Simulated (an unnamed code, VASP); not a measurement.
# SnTe: VASP beside the unnamed code, part 2 of 2

Aim: how closely do two programs agree when they are given the same cell, functional and k mesh? Of the first pair: The structure shown is the start of the unnamed-code relaxation below; VASP solves that cell, so the two are compared at the walk's first step.

VASP 6.6.1 and the unnamed code.

So far: Set-up; the unnamed code: relaxation, PBE with D3(BJ).

## 3. VASP: single point, PBE with D3(BJ), start cell, pair 1

Level of this step: PBE with D3(BJ); plane waves and PAW (Sn_d, Te) (VASP).

The same cell, functional, mesh and smearing now go to VASP, with its own data sets.

Lines of VASP's logs that name or quote its potential files are left out.

The input, INCAR:

```
SYSTEM = SnTe
PREC = Accurate
ENCUT = 400
EDIFF = 1E-06
NELM = 120
ISMEAR = -1
SIGMA = 0.02
LREAL = .FALSE.
ALGO = Normal
GGA = PE
IVDW = 12
NBANDS = 74
LORBIT = 11
LWAVE = .FALSE.
LCHARG = .FALSE.
ISIF = 2
LDIPOL = .TRUE.
IDIPOL = 3
DIPOL = 0.5 0.5 0.5
LVHAR = .TRUE.
LASPH = .TRUE.
GGA_COMPAT = .FALSE.
EFERMI = MIDGAP
NELMDL = -8
KPAR = 2
```

The input, POSCAR:

```
SnTe
1.0
    4.5500000000      0.0000000000      0.0000000000
    0.0000000000      4.3700000000      0.0000000000
    0.0000000000      0.0000000000     57.4000000000
Sn Te
6 6
Direct
    0.0900000000      0.2500000000      0.3684250871
    0.5900000000      0.7500000000      0.4233867596
    0.9100000000      0.7500000000      0.5274808362
    0.4100000000      0.2500000000      0.4725191638
    0.0900000000      0.2500000000      0.5766132404
    0.5900000000      0.7500000000      0.6315749129
    0.5200000000      0.7500000000      0.3738379791
    0.0200000000      0.2500000000      0.4179738676
    0.4800000000      0.2500000000      0.5220679443
    0.9800000000      0.7500000000      0.4779320557
    0.5200000000      0.7500000000      0.5820261324
    0.0200000000      0.2500000000      0.6261620209
```

The input, KPOINTS:

```
Automatic mesh
0
Gamma
6 6 1
0 0 0
```

PAW data sets: Sn_d and Te (PBE family, release 64).

On the command line:

```console
mpirun -np 2 vasp_std
```

Numbers of over 12 decimals in the logs are rounded to 6 here.

What it wrote:

```text
[banner, memory and clock lines left out]
running    2 mpi-ranks, on    1 nodes
 distrk:  each k-point on    1 cores,    2 groups
 distr:  one band on    1 cores,    1 groups

 POSCAR found type information on POSCAR SnTe
 POSCAR found :  2 types and      12 ions
 LDA part: xc-table for (Slater+PW92), standard interpolation
|                                                                             |
|           W    W    AA    RRRRR   N    N  II  N    N   GGGG   !!!           |
|           W    W   A  A   R    R  NN   N  II  NN   N  G    G  !!!           |
|           W    W  A    A  R    R  N N  N  II  N N  N  G       !!!           |
|           W WW W  AAAAAA  RRRRR   N  N N  II  N  N N  G  GGG   !            |
|           WW  WW  A    A  R   R   N   NN  II  N   NN  G    G                |
|           W    W  A    A  R    R  N    N  II  N    N   GGGG   !!!           |
|                                                                             |
|     One of the lattice vectors is very long (>50 A), but AMIN is rather     |
|     large. This can spoil convergence since charge sloshing might occur     |
|     along the long lattice vector. If problems with convergence are         |
|     observed, try to decrease AMIN to a smaller value (e.g. 0.01).          |
|     Note: This warning only applies if the self-consistency cycle is        |
|     used.                                                                   |
|                                                                             |

 POSCAR, INCAR and KPOINTS ok, starting setup
 FFT: planning ... GRIDC
 FFT: planning ... GRID_SOFT
 FFT: planning ... GRID
 WAVECAR not read
 entering main loop
       N       E                     dE             d eps       ncg     rms          rms(c)
DAV:   1     0.906536440984E+03    0.90654E+03   -0.46352E+04  2912   0.115E+03
DAV:   2     0.544695601837E+02   -0.85207E+03   -0.83578E+03  2822   0.291E+02
DAV:   3    -0.399594491521E+02   -0.94429E+02   -0.93245E+02  2842   0.123E+02
DAV:   4    -0.444018587372E+02   -0.44424E+01   -0.44174E+01  2950   0.294E+01
DAV:   5    -0.445662114603E+02   -0.16435E+00   -0.16418E+00  3448   0.527E+00
DAV:   6    -0.445706645516E+02   -0.44531E-02   -0.44527E-02  3488   0.783E-01
DAV:   7    -0.445708034350E+02   -0.13888E-03   -0.13888E-03  3736   0.132E-01
DAV:   8    -0.445708077396E+02   -0.43046E-05   -0.43042E-05  3464   0.224E-02    0.123E+01
DAV:   9    -0.442177495388E+02    0.35306E+00   -0.57008E-01  2948   0.358E+00    0.800E+00
DAV:  10    -0.442035261709E+02    0.14223E-01   -0.60648E-01  3302   0.337E+00    0.134E+00
DAV:  11    -0.441827458345E+02    0.20780E-01   -0.97614E-02  2684   0.154E+00    0.111E+00
DAV:  12    -0.441799355473E+02    0.28103E-02   -0.15361E-02  2732   0.504E-01    0.862E-01
DAV:  13    -0.441778411276E+02    0.20944E-02   -0.28780E-03  3552   0.494E-01    0.216E-01
DAV:  14    -0.441758902493E+02    0.19509E-02   -0.53236E-03  2934   0.402E-01    0.162E-01
[...]
DAV:  29    -0.441766281022E+02   -0.55404E-04   -0.14614E-06  1858   0.456E-03    0.535E-03
DAV:  30    -0.441766498289E+02   -0.21727E-04   -0.37948E-07  1786   0.236E-03    0.489E-03
DAV:  31    -0.441766678549E+02   -0.18026E-04   -0.20871E-07  1618   0.179E-03    0.171E-03
DAV:  32    -0.441766755798E+02   -0.77249E-05   -0.15280E-07  1678   0.163E-03    0.154E-03
DAV:  33    -0.441766785951E+02   -0.30153E-05   -0.53213E-08  1666   0.755E-04    0.947E-04
DAV:  34    -0.441766812720E+02   -0.26769E-05   -0.35728E-08  1550   0.716E-04    0.190E-03
DAV:  35    -0.441766826286E+02   -0.13566E-05   -0.13890E-08  1612   0.543E-04    0.196E-04
DAV:  36    -0.441766833815E+02   -0.75284E-06   -0.43476E-09  1514   0.417E-04
   1 F= -.48621702E+02 E0= -.48621688E+02  d E =-.286176E-04
```

OUTCAR, selected parts (step 3):

```text
ion  position               nearest neighbor table
   1  0.090  0.250  0.368-   8 2.86   7 2.95   7 2.95   7 3.41   7 3.41
   2  0.590  0.750  0.423-   7 2.86   8 2.95   8 2.95   8 3.41   8 3.41  10 3.60   4 3.66   4 3.66

  LATTYP: Found a simple orthorhombic cell.
 ALAT       =     4.3700000000
 B/A-ratio  =     1.0411899314
 C/A-ratio  =    13.1350114416

 Subroutine GETGRP returns: Found  4 space group operations
 (whereof  1 operations were pure point group operations)

The static configuration has the point symmetry C_1 .
 The point group associated with its full space group is C_2v.

 Found     16 irreducible k-points:

   k-points           NKPTS =     16   k-points in BZ     NKDIM =     16   number of bands    NBANDS=     74

   dimension x,y,z NGX =    30 NGY =   30 NGZ =  378
   dimension x,y,z NGXF=    60 NGYF=   60 NGZF=  756

   ENCUT  =  400.0 eV  29.40 Ry    5.42 a.u.   7.42  7.13 93.60*2*pi/ulx,y,z

   NELECT =     120.0000    total number of electrons

 k-points in reciprocal lattice and weights: Automatic mesh
   0.00000000  0.00000000  0.00000000       0.028
   0.16666667  0.00000000  0.00000000       0.056
   0.33333333  0.00000000  0.00000000       0.056
   0.50000000  0.00000000  0.00000000       0.028
   0.00000000  0.16666667  0.00000000       0.056
   0.16666667  0.16666667  0.00000000       0.111
   0.33333333  0.16666667  0.00000000       0.111
   0.50000000  0.16666667  0.00000000       0.056
   0.00000000  0.33333333  0.00000000       0.056
[...]
0.33333333  0.50000000  0.00000000       0.056
   0.50000000  0.50000000  0.00000000       0.028

 dipolmoment           0.000000      0.000000     -0.000000 electrons x Angstroem

 average (electrostatic) potential at core
       1-107.6212       2-107.6512       3-107.6963       4-107.6963       5-107.6512
       6-107.6212       7 -94.8553       8 -94.9712       9 -94.9814      10 -94.9814
      11 -94.9712      12 -94.8553

 E-fermi :  -0.4044

 k-point     1 :       0.0000    0.0000    0.0000
  band No.  band energies     occupation
    ...
     56      -2.2706      2.00000
     57      -2.1176      2.00000
     58      -1.0647      2.00000
     59      -0.8676      2.00000
     60      -0.8128      2.00000
     61      -0.2756      0.00320
     62       0.8136      0.00000
     63       1.6255      0.00000
     64       1.7136      0.00000
     65       1.8207      0.00000
    ...

 k-point     2 :       0.1667    0.0000    0.0000
  band No.  band energies     occupation
    ...
     56      -1.9118      2.00000
     57      -1.6484      2.00000
     58      -1.3384      2.00000
     59      -1.0057      2.00000
     60      -0.8924      2.00000
     61      -0.1908      0.00005
     62       0.9417      0.00000
     63       1.5201      0.00000
     64       1.7013      0.00000
     65       1.7518      0.00000
    ...

 k-point     3 :       0.3333    0.0000    0.0000
  band No.  band energies     occupation
    ...
     56      -1.7589      2.00000
     57      -1.4549      2.00000
     58      -1.0108      2.00000
     59      -0.7117      2.00000
     60      -0.5464      1.99836
     61       0.3032      0.00000
     62       0.3741      0.00000
     63       0.5148      0.00000
     64       0.6356      0.00000
     65       0.6462      0.00000
    ...

 Edisp (eV)   -4.44502

  Total       7.38001     7.22594     7.65968     0.00000     0.00000     0.00000
  in kB      10.36007    10.14379    10.75267     0.00000     0.00000     0.00000
  external pressure =       10.42 kB  Pullay stress =        0.00 kB

  energy-cutoff  :      400.00
  volume of cell :     1141.31
      direct lattice vectors                 reciprocal lattice vectors
     4.550000000  0.000000000  0.000000000     0.219780220  0.000000000  0.000000000
     0.000000000  4.370000000  0.000000000     0.000000000  0.228832952  0.000000000
     0.000000000  0.000000000 57.400000000     0.000000000  0.000000000  0.017421603

 POSITION                                       TOTAL-FORCE (eV/Angst)
 -----------------------------------------------------------------------------------
      0.40950      1.09250     21.14760        -0.268971      0.000000     -0.382339
      2.68450      3.27750     24.30240        -0.257342     -0.000000      0.497013
      4.14050      3.27750     30.27740         0.239649      0.000000      0.535260
      1.86550      1.09250     27.12260         0.239649      0.000000     -0.535260
      0.40950      1.09250     33.09760        -0.257342      0.000000     -0.497013
      2.68450      3.27750     36.25240        -0.268971      0.000000      0.382339
      2.36600      3.27750     21.45830         0.255554     -0.000000     -0.505345
      0.09100      1.09250     23.99170         0.198252     -0.000000      0.414859
      2.18400      1.09250     29.96670        -0.167142     -0.000000      0.499497
      4.45900      3.27750     27.43330        -0.167142     -0.000000     -0.499497
      2.36600      3.27750     33.40830         0.198252     -0.000000     -0.414859
      0.09100      1.09250     35.94170         0.255554     -0.000000      0.505345
 -----------------------------------------------------------------------------------
    total drift:                               -0.000835      0.000000      0.000006

  FREE ENERGIE OF THE ION-ELECTRON SYSTEM (eV)
  ---------------------------------------------------
  free  energy   TOTEN  =       -48.6217021355 eV

  energy  without entropy=      -48.6216735178  energy(sigma->0) =      -48.62168783

 vacuum level on the upper side and lower side of the slab         3.489         3.489

 total charge
# of ion       s       p       d       tot
------------------------------------------
    1        1.348   0.821   9.983  12.153
    2        1.337   0.825   9.993  12.156
    3        1.337   0.824   9.993  12.154
    4        1.337   0.824   9.993  12.154
    5        1.337   0.825   9.993  12.156
    6        1.348   0.821   9.983  12.153
    7        1.380   2.010   0.029   3.419
    8        1.382   2.001   0.033   3.415
    9        1.383   2.001   0.033   3.417
   10        1.383   2.001   0.033   3.417
   11        1.382   2.001   0.033   3.415
   12        1.380   2.010   0.029   3.419
--------------------------------------------------
tot         16.335  16.965  60.128  93.428

[... 3 further parts left out ...]
```

## 4. Comparison

Known differences besides the potentials themselves: the unnamed code cuts the interaction across the vacuum, VASP repeats the sheet with a dipole correction (LDIPOL); the data sets hold 180 valence electrons in the unnamed code (on its PAW soft_1 files) and 120 in VASP; the cutoff is 420 eV in the unnamed code and 400 eV in VASP. Total energies have different zeros and are not compared.

Forces on 7 of the 12 atoms, those with the largest forces and the largest differences (eV/Å; atoms numbered as in POSCAR):

| atom | unnamed code x, y, z | VASP x, y, z |
| --- | --- | --- |
| Sn2 | -0.248, 0.000, 0.481 | -0.257, 0.000, 0.497 |
| Sn3 | 0.230, 0.000, 0.519 | 0.240, 0.000, 0.535 |
| Sn4 | 0.230, 0.000, -0.519 | 0.240, 0.000, -0.535 |
| Sn5 | -0.248, 0.000, -0.481 | -0.257, 0.000, -0.497 |
| Te7 | 0.247, 0.000, -0.496 | 0.256, 0.000, -0.505 |
| Te9 | -0.158, 0.000, 0.489 | -0.167, 0.000, 0.499 |
| Te12 | 0.247, 0.000, 0.496 | 0.256, 0.000, 0.505 |

The forces differ by 9.4 meV/Å r.m.s., which is 3.1 % of the r.m.s. force of 0.306 eV/Å (both taken over all components). Where the cell holds vacuum, a pressure given here is an average over it and none of the material.

## 5. The unnamed code: relaxation, PBE with D3(BJ)

This run makes the geometry at which the two programs are then compared.

The structure compared here is the end of the unnamed-code relaxation.

This is the run of step 2 again, met here at its other cell.

## 6. VASP: single point, PBE with D3(BJ), relaxed cell, pair 2

The same cell, functional, mesh and smearing now go to VASP, with its own data sets.

INCAR is that of step 3.

The input, POSCAR:

```
SnTe
1.0
    4.6516617179      0.0000000000      0.0000000000
    0.0000000000      4.5012609726      0.0000000000
    0.0000000000      0.0000000000     57.4000000000
Sn Te
6 6
Direct
    0.0794485047      0.2500000000      0.3682373659
    0.5790509245      0.7500000000      0.4203303381
    0.9240220555      0.7500000000      0.5272854672
    0.4240220555      0.2500000000      0.4727145328
    0.0790509245      0.2500000000      0.5796696619
    0.5794485047      0.7500000000      0.6317626341
    0.5205384557      0.7500000000      0.3690387630
    0.0186134616      0.2500000000      0.4190514541
    0.4883265980      0.2500000000      0.5238749016
    0.9883265980      0.7500000000      0.4761250984
    0.5186134616      0.7500000000      0.5809485459
    0.0205384557      0.2500000000      0.6309612370
```

KPOINTS is that of step 3.

On the command line:

```console
mpirun -np 2 vasp_std
```

What it wrote:

```text
[banner, memory and clock lines left out]
running    2 mpi-ranks, on    1 nodes
[...]
LDA part: xc-table for (Slater+PW92), standard interpolation
 [... a notice as in an earlier step ...]

 POSCAR, INCAR and KPOINTS ok, starting setup
[...]
entering main loop
       N       E                     dE             d eps       ncg     rms          rms(c)
DAV:   1     0.881246376736E+03    0.88125E+03   -0.45845E+04  2904   0.112E+03
DAV:   2     0.510361833583E+02   -0.83021E+03   -0.81299E+03  2816   0.285E+02
DAV:   3    -0.407399552714E+02   -0.91776E+02   -0.90598E+02  2860   0.118E+02
DAV:   4    -0.450723656418E+02   -0.43324E+01   -0.43058E+01  2942   0.286E+01
[...]
DAV:  32    -0.447704865698E+02   -0.25285E-05   -0.19157E-08  1502   0.882E-04    0.105E-03
DAV:  33    -0.447704893799E+02   -0.28101E-05   -0.46441E-08  1564   0.518E-04    0.982E-04
DAV:  34    -0.447704897758E+02   -0.39589E-06    0.25178E-09  1456   0.399E-04
   1 F= -.48967663E+02 E0= -.48967663E+02  d E =-.638708E-08
```

From OUTCAR (step 6):

```text
 Edisp (eV)   -4.19717

  Total      -0.07313    -0.03116     0.03179     0.00000     0.00000     0.00000
  in kB      -0.09748    -0.04153     0.04238     0.00000     0.00000     0.00000
  external pressure =       -0.03 kB  Pullay stress =        0.00 kB

 POSITION                                       TOTAL-FORCE (eV/Angst)
 -----------------------------------------------------------------------------------
      0.36957      1.12532     21.13682        -0.006182      0.000000     -0.011333
      2.69355      3.37595     24.12696        -0.006724     -0.000000      0.014103
      4.29824      3.37595     30.26619         0.006547     -0.000000      0.013262
      1.97241      1.12532     27.13381         0.006547     -0.000000     -0.013262
      0.36772      1.12532     33.27304        -0.006724     -0.000000     -0.014103
      2.69540      3.37595     36.26318        -0.006182      0.000000      0.011333
      2.42137      3.37595     21.18282         0.007425      0.000000     -0.008770
      0.08658      1.12532     24.05355         0.007266      0.000000      0.009521
      2.27153      1.12532     30.07042        -0.008332      0.000000      0.008199
      4.59736      3.37595     27.32958        -0.008332      0.000000     -0.008199
      2.41241      3.37595     33.34645         0.007266      0.000000     -0.009521
      0.09554      1.12532     36.21718         0.007425      0.000000      0.008770
 -----------------------------------------------------------------------------------
    total drift:                                0.004171      0.000000     -0.000022

  FREE ENERGIE OF THE ION-ELECTRON SYSTEM (eV)
  ---------------------------------------------------
  free  energy   TOTEN  =       -48.9676633188 eV

  energy  without entropy=      -48.9676633124  energy(sigma->0) =      -48.96766332

[... 1 part as in an earlier step ...]

[... 2 further parts left out ...]
[key lines of the parts left out:]
E-fermi :  -0.6207
```

## 7. Differences

What differs besides the data sets and the points named for the pairs above, as far as they apply: the data sets hold 180 valence electrons in the unnamed code (on its PAW soft_1 files) and 120 in VASP. Total energies have different zeros and are not compared.

Compared:

| quantity | unnamed code | VASP | difference |
| --- | --- | --- | --- |
| gap on the k mesh (eV) | 0.660 | 0.653 | +0.007 |

The largest component of a force difference here is 14 meV/Å. A gap on the mesh is an upper bound, since the band edges may lie between its points. Where the cell holds vacuum, a pressure given here is an average over it and none of the material.

## 8. Summary of results

| Item | Value |
| --- | --- |
| r.m.s. force difference (single point, PBE with D3(BJ), start cell, pair 1) | 3.1 % of the r.m.s. force |
| difference in gap on the k mesh (single point, PBE with D3(BJ), relaxed cell, pair 2) | 0.0067 eV |
| r.m.s. force difference (single point, PBE with D3(BJ), relaxed cell, pair 2) | 7.9 meV/Å |

In words: The r.m.s. force difference is 3.1 % of the r.m.s. force (single point, PBE with D3(BJ), start cell, pair 1), at about the 3 % picked in this series as the mark of a large difference. The data sets hold unlike numbers of valence electrons (180 in the unnamed code and 120 in VASP), so part of the differences may come from the potentials. Such differences can come from data sets, numerical settings and the points named under the comparisons, not from the functional's error against experiment.

[Lines on the potential files, build, host, timing and source positions are cut from VASP's logs without a mark.]

[Logs are printed without paths, hosts, clocks, repeated set-up lines and the standing remarks that a program may print on its own settings, such as how far it seeks lower states.]

[Hosts, paths, dates, database ids (printed as entryN), source tags and the programs' standing remarks are cut or masked in the printed files.]

[VASP runs that did not converge can be left out without a line of their own.]
